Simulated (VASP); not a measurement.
Calculation: modified Becke-Johnson potential (mBJ) with spin-orbit coupling, VASP's PBE PAW potentials (set 64) (plane waves; VASP).

A VASP calculation is set up with these files.

POSCAR:
```
GaP
1
    5.2559927937     0.0000000000     0.0000000000
    0.0000000000     3.7316008518     0.0000000000
    0.0000000000     0.0000000000     3.9224908043
Ga P
2 2
Direct
  0.0041009659   1.0000000000   0.0000000000
  0.5041009659   0.5000000000   0.5000000000
  0.2458990341   1.0000000000   0.5000000000
  0.7458990341   0.5000000000   0.0000000000
```

### KPOINTS
```
K-points
0
gamma
  4 6 6
```

INCAR:
```
SYSTEM = GaP
PREC = Accurate; ENCUT = 400; LREAL = .FALSE.
LASPH = .TRUE.
EDIFF = 1E-6; NELM = 200; ALGO = Normal
LMAXMIX = 4; LMIXTAU = .TRUE.
ISMEAR = 0; SIGMA = 0.05
METAGGA = MBJ; GGA_COMPAT = .FALSE.
MAGMOM = 0 0 0 0 0 0 0 0 0 0 0 0
LSORBIT = .TRUE.
ISIF = 0
LWAVE = .FALSE.; LCHARG = .FALSE.; LORBIT = 11
```

**KPOINTS_OPT**
```
k-points along high-symmetry lines
15
Line-mode
Reciprocal
  0.000000   0.000000   0.000000 ! GAMMA
  0.500000   0.500000   0.000000 ! S

  0.000000   0.000000   0.000000 ! GAMMA
  0.000000   0.000000   0.500000 ! Z

  0.000000   0.000000   0.000000 ! GAMMA
  0.500000   0.000000   0.000000 ! X

  0.000000   0.000000   0.000000 ! GAMMA
  0.000000   0.500000   0.000000 ! Y

  0.000000   0.000000   0.000000 ! GAMMA
  0.500000   0.000000   0.500000 ! U

  0.000000   0.000000   0.000000 ! GAMMA
  0.000000   0.500000   0.500000 ! T

  0.500000   0.500000   0.000000 ! S
  0.500000   0.500000   0.500000 ! R

  0.000000   0.000000   0.500000 ! Z
  0.500000   0.500000   0.500000 ! R
```

POTCAR, in this order: Ga_d P (PBE.64 set). Program: vasp_ncl.

What VASP printed:

**OSZICAR**
```
       N       E                     dE             d eps       ncg     rms          rms(c)
DAV:   1     0.557776165290E+03    0.55778E+03   -0.14263E+04  5904   0.209E+03
DAV:   2     0.304520339036E+03   -0.25326E+03   -0.24604E+03  6016   0.512E+02
DAV:   3     0.262468375872E+03   -0.42052E+02   -0.40668E+02  6460   0.160E+02
DAV:   4     0.260015930075E+03   -0.24524E+01   -0.24391E+01  6960   0.391E+01
DAV:   5     0.259942560591E+03   -0.73369E-01   -0.73255E-01  7484   0.659E+00    0.834E+00
DAV:   6     0.261329346306E+03    0.13868E+01   -0.18388E+01  6256   0.577E+01    0.554E+00
DAV:   7     0.260801725430E+03   -0.52762E+00   -0.32334E+01  5836   0.259E+01    0.516E+00
DAV:   8     0.258567304049E+03   -0.22344E+01   -0.74981E+00  6692   0.148E+01    0.381E+00
DAV:   9     0.260696951893E+03    0.21296E+01   -0.22202E+00  5832   0.624E+00    0.267E+00
DAV:  10     0.261997081459E+03    0.13001E+01   -0.18356E+00  6788   0.759E+00    0.310E+00
DAV:  11     0.262154308039E+03    0.15723E+00   -0.25440E-01  6264   0.327E+00    0.448E+00
DAV:  12     0.262121647629E+03   -0.32660E-01   -0.24602E-02  6768   0.112E+00    0.475E+00
DAV:  13     0.262182156716E+03    0.60509E-01   -0.36905E-03  6316   0.476E-01    0.470E+00
DAV:  14     0.261649404659E+03   -0.53275E+00   -0.21333E-01  5764   0.365E+00    0.407E+00
DAV:  15     0.261710108739E+03    0.60704E-01   -0.40448E-01  5820   0.432E+00    0.551E+00
DAV:  16     0.261571634489E+03   -0.13847E+00   -0.64154E-02  7020   0.195E+00    0.735E+00
DAV:  17     0.261504052039E+03   -0.67582E-01   -0.23509E-03  6936   0.345E-01    0.818E+00
DAV:  18     0.261625161902E+03    0.12111E+00   -0.10446E-03  7228   0.485E-01    0.740E+00
DAV:  19     0.261884708821E+03    0.25955E+00   -0.38961E-03  8596   0.750E-01    0.570E+00
DAV:  20     0.262174568556E+03    0.28986E+00   -0.69481E-03  6592   0.683E-01    0.411E+00
DAV:  21     0.262611346797E+03    0.43678E+00   -0.16037E-02  6424   0.919E-01    0.182E+00
DAV:  22     0.262894322826E+03    0.28298E+00   -0.78359E-03  6756   0.581E-01    0.556E-01
DAV:  23     0.262961031903E+03    0.66709E-01   -0.68926E-03  5824   0.544E-01    0.241E-01
DAV:  24     0.262986429393E+03    0.25397E-01   -0.86689E-04  7340   0.188E-01    0.603E-02
DAV:  25     0.262980545733E+03   -0.58837E-02   -0.14622E-04  6676   0.103E-01    0.156E-01
DAV:  26     0.262983980108E+03    0.34344E-02   -0.29919E-04  6416   0.120E-01    0.111E-01
DAV:  27     0.262995713909E+03    0.11734E-01   -0.65065E-05  6532   0.621E-02    0.387E-02
DAV:  28     0.263000081398E+03    0.43675E-02   -0.60891E-06  5776   0.237E-02    0.224E-02
DAV:  29     0.263002113721E+03    0.20323E-02   -0.12853E-06  4936   0.108E-02    0.154E-02
DAV:  30     0.263004126280E+03    0.20126E-02   -0.50512E-07  3392   0.684E-03    0.671E-03
DAV:  31     0.263005228401E+03    0.11021E-02   -0.56006E-07  3920   0.507E-03    0.230E-03
DAV:  32     0.263005361003E+03    0.13260E-03   -0.14983E-07  3032   0.304E-03    0.555E-04
DAV:  33     0.263005286781E+03   -0.74222E-04   -0.53191E-08  2988   0.205E-03    0.197E-04
DAV:  34     0.263005280270E+03   -0.65110E-05   -0.30647E-08  2976   0.138E-03    0.196E-04
DAV:  35     0.263005284553E+03    0.42833E-05   -0.13729E-08  2964   0.116E-03    0.282E-04
DAV:  36     0.263005245944E+03   -0.38609E-04   -0.71474E-09  2952   0.668E-04    0.134E-04
DAV:  37     0.263005266066E+03    0.20122E-04   -0.32663E-09  2932   0.604E-04    0.147E-04
DAV:  38     0.263005251847E+03   -0.14219E-04   -0.16654E-09  2920   0.350E-04    0.897E-05
DAV:  39     0.263005233288E+03   -0.18559E-04   -0.79508E-10  2904   0.269E-04    0.396E-05
DAV:  40     0.263005232448E+03   -0.83998E-06   -0.47135E-10  2912   0.172E-04
   1 F= 0.26300523E+03 E0= 0.26300523E+03  d E =-.356750E-11  mag=    -0.0000     0.0000     0.0000
       N       E                     dE             ncg
       N       E                     dE             ncg
```

File OUTCAR:
```
------------------------ aborting loop because EDIFF is reached ----------------------------------------
  volume of cell :       76.93
      direct lattice vectors                 reciprocal lattice vectors
     5.255992794  0.000000000  0.000000000     0.190259013  0.000000000  0.000000000
     0.000000000  3.731600852  0.000000000     0.000000000  0.267981502  0.000000000
     0.000000000  0.000000000  3.922490804     0.000000000  0.000000000  0.254940050
  FREE ENERGIE OF THE ION-ELECTRON SYSTEM (eV)
  ---------------------------------------------------
  free  energy   TOTEN  =       263.0052324477 eV

  energy  without entropy=      263.0052324478  energy(sigma->0) =      263.00523245

     CMBJ =    1.0000

     CMBJA=   -0.0120

     CMBJB=    1.0230

     CMBJE=    0.5000

    CMBJ =    1.2201

 total charge

# of ion       s       p       d       tot
------------------------------------------
    1        0.751   0.758  10.035  11.544
    2        0.751   0.758  10.035  11.544
    3        0.994   1.617   0.000   2.611
    4        0.994   1.617   0.000   2.611
--------------------------------------------------
tot          3.488   4.751  20.071  28.310

 magnetization (x)

# of ion       s       p       d       tot
------------------------------------------
    1        0.000   0.000   0.000   0.000
    2        0.000   0.000   0.000   0.000
    3        0.000  -0.000   0.000  -0.000
    4        0.000  -0.000   0.000  -0.000
--------------------------------------------------
tot          0.000  -0.000   0.000  -0.000

 magnetization (y)

# of ion       s       p       d       tot
------------------------------------------
    1        0.000   0.000  -0.000   0.000
    2        0.000   0.000  -0.000   0.000
    3       -0.000   0.000   0.000  -0.000
    4       -0.000   0.000   0.000  -0.000
--------------------------------------------------
tot         -0.000   0.000  -0.000  -0.000

 magnetization (z)

# of ion       s       p       d       tot
------------------------------------------
    1        0.000   0.000   0.000   0.000
    2        0.000   0.000   0.000   0.000
    3       -0.000   0.000   0.000  -0.000
    4       -0.000   0.000   0.000  -0.000
--------------------------------------------------
tot         -0.000   0.000   0.000  -0.000

 Ion:    1  E_soc:     -0.0112451

 Ion:    2  E_soc:     -0.0112451

 Ion:    3  E_soc:     -0.0008803

 Ion:    4  E_soc:     -0.0008803
```
(Selected blocks of OUTCAR.)

**OUTCAR**
```
 val. band max:        5.2342189080   @ k =   0.0000   0.0000   0.0000

 cond. band min:       6.9193538621   @ k =   0.0000   0.0000   0.0000


 Fermi energy:         5.4452949896

 k-point     1 :       0.0000    0.0000    0.0000
  band No.  band energies     occupation
      1      -9.9378      1.00000
      2      -9.9378      1.00000
      3      -9.8808      1.00000
      4      -9.8808      1.00000
      5      -9.8742      1.00000
      6      -9.8742      1.00000
      7      -9.8423      1.00000
      8      -9.8423      1.00000
      9      -9.4750      1.00000
     10      -9.4750      1.00000
     11      -9.4747      1.00000
     12      -9.4747      1.00000
     13      -9.3727      1.00000
     14      -9.3727      1.00000
     15      -9.3651      1.00000
     16      -9.3651      1.00000
     17      -9.3581      1.00000
     18      -9.3581      1.00000
     19      -9.3362      1.00000
     20      -9.3362      1.00000
     21      -7.5871      1.00000
     22      -7.5871      1.00000
     23      -4.4012      1.00000
     24      -4.4012      1.00000
     25      -1.4106      1.00000
     26      -1.4106      1.00000
     27       1.9048      1.00000
     28       1.9048      1.00000
     29       2.5419      1.00000
     30       2.5419      1.00000
     31       4.7878      1.00000
     32       4.7878      1.00000
     33       5.1473      1.00000
     34       5.1473      1.00000
     35       5.2342      1.00000
     36       5.2342      1.00000
     37       6.9194      0.00000
     38       6.9194      0.00000
     39       7.7858      0.00000
     40       7.7858      0.00000
     41       8.2548      0.00000
     42       8.2548      0.00000
     43       9.3838      0.00000
     44       9.3838      0.00000

 k-point     2 :       0.2500    0.0000    0.0000
  band No.  band energies     occupation
      1      -9.9290      1.00000
      2      -9.9290      1.00000
      3      -9.8851      1.00000
      4      -9.8851      1.00000
...
```

mBJ is a potential without an energy functional, so only the levels count. The cell holds two primitive cells, and an X point of the zinc blende zone folds onto its Γ. Both band edges at Γ therefore don't show that the gap is direct.

The compound is GaP in the zinc blende structure. This is the bulk cell (no vacuum) of a (110) film held at an in-plane strain of about -3 % along both a and b.
